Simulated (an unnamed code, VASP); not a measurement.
# WO2 in two plane-wave programs, part 2 of 2

Aim: how closely do two programs agree when they are given the same cell, functional and k mesh? The cell is taken from a series of runs on this material, whose earlier steps may have relaxed, scaled, displaced or heated it; both programs get it as it stands.

VASP 6.6.1 and the unnamed code.

So far: The starting structure; the unnamed code: zone-centre phonons, LDA.

## Step 3: VASP: zone-centre phonons, LDA

Level of this step: LDA, no spin polarisation; plane waves and PAW (W, O) (VASP).

The same cell, functional (in two slightly different forms), mesh and smearing now go to VASP, with its own data sets.

Lines of VASP's logs that name or quote its potential files are left out.

INCAR

```
SYSTEM = WO2
PREC = Accurate
ENCUT = 600
EDIFF = 1E-08
NELM = 120
ISMEAR = 1
SIGMA = 0.2
LREAL = .FALSE.
ALGO = Normal
GGA = PW92
NBANDS = 15
LASPH = .TRUE.
LORBIT = 11
LWAVE = .FALSE.
LCHARG = .FALSE.
ISIF = 2
IBRION = 8
GGA_COMPAT = .FALSE.
NELMDL = -8
KPAR = 2
```

POSCAR

```
WO2
1.0
    2.8545574223      0.0000000000      0.0000000000
   -1.4272787112      2.3979556668      0.0000000000
    0.0000000000      0.0000000000     28.3080000000
W O
1 2
Direct
    0.0000000000      0.0000000000      0.3532570298
    0.3410842674      0.6821685349      0.3959054202
    0.6589157326      0.3178314651      0.3106086394
```

KPOINTS

```
Automatic mesh
0
Gamma
18 18 1
0 0 0
```

Potentials, in the order of the species: W and O (LDA family, release 64).

The run is started by

```console
mpirun -np 2 vasp_std
```

Numbers of over 12 decimals in the logs are rounded to 6 here.

The program printed:

```text
[banner, memory and clock lines left out]
running    2 mpi-ranks, on    1 nodes
 distrk:  each k-point on    1 cores,    2 groups
 distr:  one band on    1 cores,    1 groups

 POSCAR found type information on POSCAR W O
 POSCAR found :  2 types and       3 ions
|                                                                             |
|               ----> ADVICE to this user running VASP <----                  |
|                                                                             |
|     You enforced a specific xc type in the INCAR file but a different       |
|     [... a line on the potential file left out ...]
|     I HOPE YOU KNOW WHAT YOU ARE DOING!                                     |
|                                                                             |

 LDA part: xc-table for (Slater(with rela. corr.)+PW92), standard interpolation
 POSCAR, INCAR and KPOINTS ok, starting setup
 FFT: planning ... GRIDC
 FFT: planning ... GRID_SOFT
 FFT: planning ... GRID
 WAVECAR not read
 entering main loop
       N       E                     dE             d eps       ncg     rms          rms(c)
DAV:   1     0.176632236601E+03    0.17663E+03   -0.70596E+03  2746   0.985E+02
DAV:   2    -0.124250811505E+02   -0.18906E+03   -0.17457E+03  4906   0.218E+02
DAV:   3    -0.346316591099E+02   -0.22207E+02   -0.21973E+02  3787   0.970E+01
DAV:   4    -0.349946126177E+02   -0.36295E+00   -0.36045E+00  3629   0.144E+01
DAV:   5    -0.349990854210E+02   -0.44728E-02   -0.44721E-02  3689   0.147E+00
DAV:   6    -0.349991657860E+02   -0.80365E-04   -0.80357E-04  3690   0.195E-01
DAV:   7    -0.349991680145E+02   -0.22284E-05   -0.22279E-05  3920   0.271E-02
DAV:   8    -0.349991680939E+02   -0.79452E-07   -0.79508E-07  3716   0.458E-03    0.405E+01
DAV:   9    -0.309217989073E+02    0.40774E+01   -0.17224E+01  3759   0.379E+01    0.136E+01
DAV:  10    -0.306941984816E+02    0.22760E+00   -0.39993E+00  3451   0.202E+01    0.138E+01
DAV:  11    -0.303993281321E+02    0.29487E+00   -0.67888E-01  3710   0.889E+00    0.393E+00
DAV:  12    -0.303892280532E+02    0.10100E-01   -0.64493E-02  3458   0.252E+00    0.953E-01
DAV:  13    -0.303893479137E+02   -0.11986E-03   -0.18772E-03  3857   0.368E-01    0.493E-01
DAV:  14    -0.303892771717E+02    0.70742E-04   -0.71793E-04  2982   0.223E-01    0.251E-01
[...]
DAV:  22    -0.303893892253E+02   -0.97641E-06   -0.14855E-08  3196   0.578E-04    0.831E-04
DAV:  23    -0.303893900461E+02   -0.82083E-06   -0.15045E-08  3161   0.457E-04    0.667E-04
DAV:  24    -0.303893906733E+02   -0.62720E-06   -0.18120E-08  3072   0.463E-04    0.169E-04
DAV:  25    -0.303893908840E+02   -0.21069E-06   -0.36585E-09  3024   0.229E-04    0.639E-05
DAV:  26    -0.303893909208E+02   -0.36847E-07   -0.49115E-10  2961   0.125E-04    0.150E-05
DAV:  27    -0.303893909476E+02   -0.26789E-07   -0.14667E-10  2478   0.779E-05    0.454E-05
DAV:  28    -0.303893909587E+02   -0.11094E-07   -0.11506E-11  2681   0.381E-05    0.789E-06
DAV:  29    -0.303893909669E+02   -0.81686E-08    0.14188E-11  2674   0.345E-05
   1 F= -.30389391E+02 E0= -.30389075E+02  d E =-.949028E-03
 Linear response reoptimize wavefunctions to high precision
DAV:   1    -0.303893909679E+02   -0.99135E-09    0.43931E-11  3108   0.163E-05
DAV:   2    -0.303893909679E+02    0.45475E-11    0.46247E-11  2954   0.486E-06
 Linear response DOF=           6
 Linear response progress:
  Degree of freedom:   1/  6
       N       E                     dE             d eps       ncg     rms          rms(c)
RMM:   1    -0.109733321506E+00   -0.10973E+00   -0.85678E-02  6156   0.211E+00
RMM:   2    -0.104831158600E+00    0.49022E-02   -0.47441E-03  4314   0.497E-01    0.179E-01
RMM:   3    -0.104390706804E+00    0.44045E-03   -0.27650E-04  4253   0.965E-02    0.103E-01
RMM:   4    -0.104363397564E+00    0.27309E-04   -0.33110E-04  4293   0.115E-01    0.112E-02
RMM:   5    -0.104419285811E+00   -0.55888E-04   -0.32332E-06  4615   0.117E-02    0.223E-03
RMM:   6    -0.104423519279E+00   -0.42335E-05   -0.29188E-07  4607   0.305E-03    0.504E-04
RMM:   7    -0.104423484914E+00    0.34365E-07    0.49367E-08  4888   0.680E-04    0.220E-04
RMM:   8    -0.104423536234E+00   -0.51321E-07    0.29847E-07  4773   0.221E-04    0.463E-05
RMM:   9    -0.104423519269E+00    0.16966E-07    0.11451E-07  4969   0.539E-05    0.116E-05
RMM:  10    -0.104423551621E+00   -0.32352E-07    0.42616E-08  4906   0.236E-05    0.166E-06
RMM:  11    -0.104423553361E+00   -0.17397E-08   -0.40999E-09  4823   0.981E-06    0.636E-07
 first order change of Fermi-energy   0.12857E-02
 force on displaced ion       1 direction 1 : -13.640   0.000   0.000
 Linear response progress:
  Degree of freedom:   2/  6
       N       E                     dE             d eps       ncg     rms          rms(c)
RMM:   1    -0.111257556354E+00   -0.11126E+00   -0.93814E-02  6102   0.210E+00
RMM:   2    -0.105072184546E+00    0.61854E-02   -0.49807E-03  4311   0.497E-01    0.172E-01
RMM:   3    -0.104461808440E+00    0.61038E-03   -0.31856E-04  4231   0.105E-01    0.983E-02
RMM:   4    -0.104294736381E+00    0.16707E-03   -0.42926E-04  4339   0.127E-01    0.179E-02
RMM:   5    -0.104308711809E+00   -0.13975E-04   -0.98317E-06  4729   0.200E-02    0.909E-03
RMM:   6    -0.104349842317E+00   -0.41131E-04   -0.81340E-07  4557   0.636E-03    0.133E-03
[...]
RMM:   6    -0.158734331755E+00   -0.87217E-04   -0.15789E-05  4772   0.293E-02    0.454E-03
RMM:   7    -0.158727360507E+00    0.69712E-05   -0.13117E-06  4532   0.648E-03    0.297E-03
RMM:   8    -0.158720339208E+00    0.70213E-05   -0.13037E-05  5014   0.167E-02    0.173E-03
RMM:   9    -0.158723648806E+00   -0.33096E-05   -0.17450E-06  4856   0.504E-03    0.701E-04
RMM:  10    -0.158725096360E+00   -0.14476E-05   -0.83347E-07  5052   0.291E-03    0.316E-04
RMM:  11    -0.158725468011E+00   -0.37165E-06   -0.41588E-07  5033   0.192E-03    0.190E-04
RMM:  12    -0.158725545833E+00   -0.77822E-07    0.37498E-07  5142   0.913E-04    0.118E-04
RMM:  13    -0.158725512118E+00    0.33715E-07    0.68211E-07  5154   0.548E-04    0.700E-05
RMM:  14    -0.158725415996E+00    0.96122E-07    0.38446E-07  5216   0.476E-04    0.416E-05
RMM:  15    -0.158725444797E+00   -0.28801E-07   -0.25451E-07  5059   0.242E-04    0.132E-05
RMM:  16    -0.158725499707E+00   -0.54911E-07   -0.42394E-08  5018   0.113E-04    0.105E-05
RMM:  17    -0.158725487962E+00    0.11745E-07   -0.16521E-08  5042   0.125E-04    0.263E-06
RMM:  18    -0.158725489496E+00   -0.15340E-08    0.29174E-08  4803   0.291E-05    0.114E-06
 first order change of Fermi-energy   0.17354E-03
 force on displaced ion       1 direction 3 :  -0.000   0.075 -38.709
 Linear response progress:
  Degree of freedom:   4/  6
       N       E                     dE             d eps       ncg     rms          rms(c)
RMM:   1    -0.350386321193E+00   -0.35039E+00    0.29689E-01 10183   0.435E+00
RMM:   2    -0.345142036457E+00    0.52443E-02   -0.72434E-03  7510   0.679E-01    0.275E-01
RMM:   3    -0.346261198209E+00   -0.11192E-02   -0.47307E-04  7172   0.146E-01    0.158E-01
RMM:   4    -0.347909612873E+00   -0.16484E-02   -0.32898E-04  6793   0.132E-01    0.172E-02
RMM:   5    -0.347773018947E+00    0.13659E-03   -0.16673E-05  8212   0.271E-02    0.357E-03
RMM:   6    -0.347716379637E+00    0.56639E-04   -0.12508E-06  7694   0.646E-03    0.113E-03
RMM:   7    -0.347712428116E+00    0.39515E-05    0.49356E-08  8763   0.180E-03    0.649E-04
RMM:   8    -0.347712520135E+00   -0.92020E-07    0.86913E-08  8884   0.567E-04    0.192E-04
RMM:   9    -0.347712399228E+00    0.12091E-06    0.41252E-07  8882   0.137E-04    0.417E-05
RMM:  10    -0.347712415867E+00   -0.16639E-07   -0.21149E-08  8836   0.464E-05    0.234E-05
RMM:  11    -0.347712438999E+00   -0.23132E-07   -0.77433E-08  9041   0.246E-05    0.558E-06
RMM:  12    -0.347712431448E+00    0.75509E-08    0.18645E-10  8908   0.144E-05    0.167E-06
 first order change of Fermi-energy  -0.41868E-03
 force on displaced ion       2 direction 1 :  -9.301  -0.067  -0.052
 Linear response progress:
  Degree of freedom:   5/  6
       N       E                     dE             d eps       ncg     rms          rms(c)
RMM:   1    -0.349439247605E+00   -0.34944E+00    0.28526E-01  5674   0.433E+00
RMM:   2    -0.343543481993E+00    0.58958E-02   -0.74061E-03  4147   0.676E-01    0.260E-01
RMM:   3    -0.344711203793E+00   -0.11677E-02   -0.47754E-04  3975   0.145E-01    0.148E-01
RMM:   4    -0.346329431150E+00   -0.16182E-02   -0.30284E-04  3753   0.126E-01    0.186E-02
RMM:   5    -0.346262980059E+00    0.66451E-04   -0.15874E-05  4740   0.273E-02    0.999E-03
RMM:   6    -0.346177677160E+00    0.85303E-04   -0.33148E-06  4396   0.121E-02    0.165E-03
RMM:   7    -0.346158012469E+00    0.19665E-04   -0.13571E-07  4465   0.251E-03    0.696E-04
RMM:   8    -0.346156912461E+00    0.11000E-05   -0.12798E-08  4866   0.627E-04    0.369E-04
RMM:   9    -0.346157300496E+00   -0.38804E-06   -0.87310E-10  4881   0.285E-04    0.656E-05
RMM:  10    -0.346157133857E+00    0.16664E-06   -0.28100E-09  4768   0.772E-05    0.260E-05
RMM:  11    -0.346157173663E+00   -0.39806E-07    0.46969E-09  4985   0.545E-05    0.104E-05
RMM:  12    -0.346157145133E+00    0.28530E-07    0.54344E-10  5045   0.672E-05    0.740E-06
RMM:  13    -0.346157198196E+00   -0.53063E-07   -0.20894E-10  5152   0.508E-05    0.393E-06
RMM:  14    -0.346157169232E+00    0.28964E-07    0.63861E-09  5157   0.287E-05    0.151E-06
RMM:  15    -0.346157169023E+00    0.20978E-09   -0.10213E-08  4897   0.177E-05    0.106E-06
 first order change of Fermi-energy   0.40035E+00
 force on displaced ion       2 direction 2 :   0.000  -9.619   0.195
 Linear response progress:
  Degree of freedom:   6/  6
       N       E                     dE             d eps       ncg     rms          rms(c)
RMM:   1    -0.415027822172E+00   -0.41503E+00    0.26115E-01  5577   0.433E+00
RMM:   2    -0.402162342283E+00    0.12865E-01   -0.68607E-03  4185   0.735E-01    0.640E-01
RMM:   3    -0.402408609788E+00   -0.24627E-03   -0.16506E-03  4589   0.278E-01    0.372E-01
RMM:   4    -0.403527107094E+00   -0.11185E-02   -0.85636E-04  4200   0.194E-01    0.116E-01
RMM:   5    -0.403520701564E+00    0.64055E-05   -0.26635E-04  4631   0.111E-01    0.350E-02
RMM:   6    -0.403138302513E+00    0.38240E-03   -0.77343E-05  4595   0.631E-02    0.673E-03
RMM:   7    -0.403110157147E+00    0.28145E-04   -0.23405E-06  4766   0.956E-03    0.222E-03
RMM:   8    -0.403087756811E+00    0.22400E-04   -0.47332E-07  4498   0.343E-03    0.128E-03
RMM:   9    -0.403042241509E+00    0.45515E-04   -0.16258E-06  4827   0.518E-03    0.751E-04
RMM:  10    -0.403016432371E+00    0.25809E-04   -0.11166E-06  5011   0.393E-03    0.288E-04
RMM:  11    -0.403011505515E+00    0.49269E-05   -0.17041E-07  5080   0.140E-03    0.205E-04
RMM:  12    -0.403006891417E+00    0.46141E-05   -0.50711E-08  5176   0.922E-04    0.897E-05
RMM:  13    -0.403004391721E+00    0.24997E-05    0.10289E-07  5241   0.656E-04    0.425E-05
RMM:  14    -0.403003397625E+00    0.99410E-06    0.45028E-07  5122   0.226E-04    0.240E-05
RMM:  15    -0.403002732584E+00    0.66504E-06   -0.68601E-08  5156   0.221E-04    0.119E-05
RMM:  16    -0.403002478018E+00    0.25457E-06    0.26256E-08  5017   0.127E-04    0.602E-06
RMM:  17    -0.403002407939E+00    0.70079E-07   -0.16047E-08  5041   0.710E-05    0.336E-06
RMM:  18    -0.403002351609E+00    0.56330E-07    0.24071E-08  5044   0.578E-05    0.146E-06
RMM:  19    -0.403002333637E+00    0.17972E-07    0.20435E-09  4877   0.308E-05    0.121E-06
RMM:  20    -0.403002319108E+00    0.14529E-07    0.11278E-08  4647   0.213E-05    0.662E-07
RMM:  21    -0.403002310713E+00    0.83950E-08    0.43929E-09  4684   0.186E-05    0.358E-07
 first order change of Fermi-energy  -0.31901E+01
 force on displaced ion       2 direction 3 :  -0.000   0.266 -22.036
 Linear response finished
```

OUTCAR, selected parts (step 3):

```text
ion  position               nearest neighbor table
   1  0.000  0.000  0.353-   3 2.02   2 2.02   3 2.02   2 2.02   3 2.03   2 2.03
   2  0.341  0.682  0.396-   1 2.02   1 2.02   1 2.03
   3  0.659  0.318  0.311-   1 2.02   1 2.02   1 2.03

  LATTYP: Found a base centered orthorhombic cell.
 ALAT       =     2.8545574223
 B/A-ratio  =     1.6800892832
 C/A-ratio  =     9.9167737103

 Subroutine GETGRP returns: Found  4 space group operations
 (whereof  2 operations were pure point group operations)

The static configuration has the point symmetry C_1h.
 The point group associated with its full space group is C_2h.

 Found     91 irreducible k-points:

   k-points           NKPTS =     91   k-points in BZ     NKDIM =     91   number of bands    NBANDS=     15

   dimension x,y,z NGX =    24 NGY =   24 NGZ =  240
   dimension x,y,z NGXF=    48 NGYF=   48 NGZF=  480

   ENCUT  =  600.0 eV  44.10 Ry    6.64 a.u.   5.70  5.57 56.54*2*pi/ulx,y,z

   NELECT =      18.0000    total number of electrons

 k-points in reciprocal lattice and weights: Automatic mesh
   0.00000000  0.00000000  0.00000000       0.003
   0.05555556  0.00000000  0.00000000       0.012
   0.11111111  0.00000000  0.00000000       0.012
   0.16666667  0.00000000  0.00000000       0.012
   0.22222222  0.00000000  0.00000000       0.012
   0.27777778  0.00000000  0.00000000       0.012
   0.33333333  0.00000000  0.00000000       0.012
   0.38888889  0.00000000  0.00000000       0.012
   0.44444444  0.00000000  0.00000000       0.012
[...]
0.11111111  0.44444444  0.00000000       0.006
   0.00000000  0.50000000  0.00000000       0.003

 average (electrostatic) potential at core
       1 -51.9451       2 -82.0611       3 -82.0611

  Total        1.6112351      1.7975458      0.2873340     -0.0000000     -0.0218506      0.0000000
  in kB       13.3223357     14.8628272      2.3757923     -0.0000000     -0.1806696      0.0000000
  external PRESSURE =      10.1869851 kB  Pullay stress =       0.0000000 kB

  energy-cutoff  :      600.00
  volume of cell :      193.77
      direct lattice vectors                 reciprocal lattice vectors
     2.854557422  0.000000000  0.000000000     0.350317003  0.208510944  0.000000000
    -1.427278711  2.397955667  0.000000000     0.000000000  0.417021888  0.000000000
     0.000000000  0.000000000 28.308000000     0.000000000  0.000000000  0.035325703

 POSITION                                       TOTAL-FORCE (eV/Angst)
 -----------------------------------------------------------------------------------
      0.00000      0.00000     10.00000         0.000000      0.000000      0.000000
     -0.00000      1.63581     11.20729         0.000000     -0.008992      0.155159
      1.42728      0.76215      8.79271        -0.000000      0.008992     -0.155159
 -----------------------------------------------------------------------------------
    total drift:                                0.000000     -0.000001      0.000025

 Eigenvectors and eigenvalues of the dynamical matrix
 ----------------------------------------------------

   1 f  =   19.433689 THz   122.105471 2PiTHz  648.238098 cm-1    80.371245 meV
             X         Y         Z           dx          dy          dz
      0.000000  0.000000 10.000000    -0.000000    0.000000    0.000000
     -0.000000  1.635810 11.207291    -0.000000    0.023826   -0.706705
      1.427279  0.762146  8.792709     0.000000   -0.023826    0.706705

   2 f  =   18.634198 THz   117.082122 2PiTHz  621.569956 cm-1    77.064818 meV
             X         Y         Z           dx          dy          dz
      0.000000  0.000000 10.000000     0.000000   -0.000988    0.384959
     -0.000000  1.635810 11.207291    -0.000000    0.000757   -0.652612
      1.427279  0.762146  8.792709    -0.000000    0.000757   -0.652612

   3 f  =   13.429456 THz    84.379763 2PiTHz  447.958447 cm-1    55.539744 meV
             X         Y         Z           dx          dy          dz
      0.000000  0.000000 10.000000    -0.000000    0.000000    0.000000
     -0.000000  1.635810 11.207291    -0.707107    0.000000    0.000000
      1.427279  0.762146  8.792709     0.707107   -0.000000   -0.000000

   4 f  =   13.181816 THz    82.823790 2PiTHz  439.698041 cm-1    54.515585 meV
             X         Y         Z           dx          dy          dz
      0.000000  0.000000 10.000000    -0.000000   -0.000000    0.000000
     -0.000000  1.635810 11.207291    -0.000000   -0.706705   -0.023826
      1.427279  0.762146  8.792709     0.000000    0.706705    0.023826

   5 f  =   11.855751 THz    74.491878 2PiTHz  395.465270 cm-1    49.031422 meV
             X         Y         Z           dx          dy          dz
      0.000000  0.000000 10.000000     0.000000   -0.383687   -0.000614
     -0.000000  1.635810 11.207291    -0.000000    0.652986    0.000867
      1.427279  0.762146  8.792709    -0.000000    0.652986    0.000867

   6 f  =   11.041965 THz    69.378713 2PiTHz  368.320309 cm-1    45.665878 meV
             X         Y         Z           dx          dy          dz
      0.000000  0.000000 10.000000    -0.385640   -0.000000   -0.000000
     -0.000000  1.635810 11.207291     0.652411    0.000000    0.000000
      1.427279  0.762146  8.792709     0.652411    0.000000    0.000000

   7 f/i=    0.001853 THz     0.011643 2PiTHz    0.061808 cm-1     0.007663 meV
             X         Y         Z           dx          dy          dz
      0.000000  0.000000 10.000000    -0.000000   -0.012924   -0.922845
     -0.000000  1.635810 11.207291    -0.000000   -0.003869   -0.272176
      1.427279  0.762146  8.792709    -0.000000   -0.003869   -0.272176

   8 f/i=    0.007258 THz     0.045603 2PiTHz    0.242099 cm-1     0.030016 meV
             X         Y         Z           dx          dy          dz
      0.000000  0.000000 10.000000     0.922649    0.000000   -0.000000
     -0.000000  1.635810 11.207291     0.272689    0.000000   -0.000000
      1.427279  0.762146  8.792709     0.272689    0.000000   -0.000000

   9 f/i=    0.019641 THz     0.123408 2PiTHz    0.655152 cm-1     0.081228 meV
             X         Y         Z           dx          dy          dz
      0.000000  0.000000 10.000000     0.000000   -0.923372    0.012760
     -0.000000  1.635810 11.207291     0.000000   -0.271281    0.004148
      1.427279  0.762146  8.792709     0.000000   -0.271281    0.004148

 ELASTIC MODULI CONTR FROM IONIC RELAXATION (kBar)
 Direction    XX          YY          ZZ          XY          YZ          ZX
 --------------------------------------------------------------------------------
 XX        -473.8607    -44.2740   -401.8390      0.0000    230.6860     -0.0000
 YY         -44.2740   -537.1311   -399.1941      0.0000   -251.6755      0.0000
 ZZ        -401.8390   -399.1941   -586.1514      0.0000     10.2319     -0.0000
 XY           0.0000      0.0000      0.0000   -292.2206      0.0000    301.4999
 YZ         230.6860   -251.6755     10.2319      0.0000   -252.3686      0.0000
 ZX          -0.0000      0.0000     -0.0000    301.4999      0.0000   -311.0739
 --------------------------------------------------------------------------------
```

## Step 4: Comparison

Known differences besides the potentials themselves: the unnamed code cuts the interaction across the vacuum, VASP repeats the sheet without a dipole correction; the data sets hold 26 valence electrons in the unnamed code (on its PAW soft_1 files) and 18 in VASP; the cutoff is 420 eV in the unnamed code and 600 eV in VASP; VASP's log shows a relativistic correction to its local exchange, the unnamed code's none. Total energies have different zeros and are not compared.

Both answers:

```tsv
quantity	unnamed code	VASP	difference
optical mode 1 (cm⁻¹)	354.1	368.3	-3.87 %
optical mode 2 (cm⁻¹)	381.7	395.5	-3.49 %
optical mode 3 (cm⁻¹)	431.3	439.7	-1.91 %
optical mode 4 (cm⁻¹)	433.4	448.0	-3.25 %
optical mode 5 (cm⁻¹)	614.5	621.6	-1.15 %
optical mode 6 (cm⁻¹)	635.0	648.2	-2.04 %
```

Modes are paired by rising frequency, not by their patterns, so a pair may set unlike modes beside each other; they are those without the splitting of longitudinal modes. Where the cell holds vacuum, a pressure given here is an average over it and none of the material.

## Step 5: Outcome

| Item | Value |
| --- | --- |
| r.m.s. difference of the optical zone-centre modes, each program's sorted by frequency (zone-centre phonons, LDA) | 12 cm⁻¹ |
| difference in optical mode 1 (zone-centre phonons, LDA) | -3.9 % |

What this shows: The r.m.s. difference of the optical zone-centre modes, each program's sorted by frequency is 12 cm⁻¹ (zone-centre phonons, LDA). The data sets hold unlike numbers of valence electrons (26 in the unnamed code and 18 in VASP), so part of the differences may come from the potentials. Among the rows given in per cent, the largest difference of the zone-centre phonons, LDA pair is in optical mode 1, -3.9 %. How closely two codes agree says nothing of how well the functional describes the real material.

[Lines on the potential files, build, host, timing and source positions are cut from VASP's logs without a mark.]

[Logs are printed without paths, hosts, clocks, repeated set-up lines and the standing remarks that a program may print on its own settings, such as how far it seeks lower states.]

[Hosts, paths, dates, database ids (printed as entryN), source tags and the programs' standing remarks are cut or masked in the printed files.]

[VASP runs that did not converge can be left out without a line of their own.]
